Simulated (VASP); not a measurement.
Output of a VASP run:

OSZICAR:
```
       N       E                     dE             d eps       ncg     rms          rms(c)
DAV:   1     0.100574269907E+03    0.10057E+03   -0.10073E+04   600   0.125E+03
DAV:   2    -0.217928768720E+01   -0.10275E+03   -0.99411E+02   704   0.254E+02
DAV:   3    -0.638462505484E+01   -0.42053E+01   -0.41982E+01   614   0.468E+01
DAV:   4    -0.641529110583E+01   -0.30666E-01   -0.30664E-01   680   0.480E+00
DAV:   5    -0.641570222998E+01   -0.41112E-03   -0.41112E-03   662   0.538E-01    0.324E+00
DAV:   6    -0.603323882597E+01    0.38246E+00   -0.76303E-01   650   0.518E+00    0.211E+00
DAV:   7    -0.600634164323E+01    0.26897E-01   -0.15411E-01   602   0.208E+00    0.128E+00
DAV:   8    -0.600561191214E+01    0.72973E-03   -0.21781E-02   608   0.116E+00    0.202E-01
DAV:   9    -0.600520452950E+01    0.40738E-03   -0.20458E-03   680   0.269E-01    0.999E-02
DAV:  10    -0.600540307408E+01   -0.19854E-03   -0.53186E-04   572   0.136E-01    0.310E-02
DAV:  11    -0.600539755498E+01    0.55191E-05   -0.28183E-05   686   0.422E-02    0.951E-03
DAV:  12    -0.600539782224E+01   -0.26726E-06   -0.33451E-06   598   0.145E-02    0.280E-03
DAV:  13    -0.600539798942E+01   -0.16718E-06   -0.38210E-07   620   0.412E-03    0.155E-03
DAV:  14    -0.600539789524E+01    0.94187E-07   -0.50466E-08   370   0.170E-03
   1 F= -.65150453E+01 E0= -.65150453E+01  d E =-.677877E-11
```

### OUTCAR
```
------------------------ aborting loop because EDIFF is reached ----------------------------------------
 Edisp (eV)   -0.50965
  FORCE on cell =-STRESS in cart. coord.  units (eV):
  Direction    XX          YY          ZZ          XY          YZ          ZX
  --------------------------------------------------------------------------------------
  Total       0.14466     0.14466     0.14466     0.00000     0.00000     0.00000
  in kB       4.10460     4.10460     4.10460     0.00000     0.00000     0.00000
  external pressure =        4.10 kB  Pullay stress =        0.00 kB
  volume of cell :       56.47
      direct lattice vectors                 reciprocal lattice vectors
     3.836480415  0.000000000  0.000000000     0.260655573  0.000000000  0.000000000
     0.000000000  3.836480415  0.000000000     0.000000000  0.260655573  0.000000000
     0.000000000  0.000000000  3.836480415     0.000000000  0.000000000  0.260655573
  FREE ENERGIE OF THE ION-ELECTRON SYSTEM (eV)
  ---------------------------------------------------
  free  energy   TOTEN  =        -6.5150453070 eV

  energy  without entropy=       -6.5150453070  energy(sigma->0) =       -6.51504531
```
(Selected blocks of OUTCAR.)

**POSCAR**
```
TlCl
1
    3.8364804153     0.0000000000     0.0000000000
    0.0000000000     3.8364804153     0.0000000000
    0.0000000000     0.0000000000     3.8364804153
Tl Cl
1 1
Direct
  0.0000000000   0.0000000000   0.0000000000
  0.5000000000   0.5000000000   0.5000000000
```

Q: Write an INCAR and KPOINTS that could have produced this output.

A: This is not unique; one that fits is the input of the run itself, PBE GGA with D3 dispersion (Becke-Johnson damping), plane waves, VASP's PBE PAW potentials (set 64).

**KPOINTS**
```
Automatic mesh
0
Gamma
7 7 7
0 0 0
```

INCAR:
```
SYSTEM=TlCl
PREC=Accurate; ENCUT=520; LREAL=F
LASPH=T
EDIFF=1E-7; NELM=100; ALGO=Normal
LMAXMIX=4
ISMEAR=0; SIGMA=0.05
GGA=PE; IVDW=12
ISIF=2
LWAVE=F; LCHARG=F
```

POTCAR, in this order: Tl_d Cl (PBE.64 set). Program: vasp_std.

The compound is TlCl in the CsCl type structure. This cell is one point of a volume scan, at 0.94 of the reference volume.
